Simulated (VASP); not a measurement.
```xyz
6
Lattice="4.7613 0.0000 0.0000 0.0000 4.7706 0.0000 0.0000 0.0000 3.2083" Properties=species:S:1:pos:R:3 pbc="T T T"
Sn     2.3806     2.3853     1.6042
Sn     4.7613     0.0000     0.0000
O      1.4443     1.4710     0.0000
O      3.3170     3.2996     0.0000
O      3.8250     0.9143     1.6042
O      0.9363     3.8563     1.6042
```

All values below come from r2SCAN meta-GGA, VASP's PBE PAW potentials (set 64) (plane waves; VASP). Run with 520 eV cut-off, 5×5×8 Γ-centred mesh, tetrahedra with Blöchl corrections, potentials Sn_d O.

The job: SnO$_{2}$ (space group Pnnm), 6 atoms, r2SCAN, static run, 520 eV, 5×5×8 Γ-centred mesh, followed in the same run by bands along 12 high-symmetry line segments of 5 k-points each. Roughly how much core time does it take on a busy server core?

About 20 core-minutes (one run on a shared machine, a rough figure). It had 45 irreducible k-points, 31 bands, up to 1984 plane waves and 23 electronic steps.

The structure comes from a computed database's SnO2 entry (Pnnm); how it stands against other phases isn't given here. It was relaxed first.
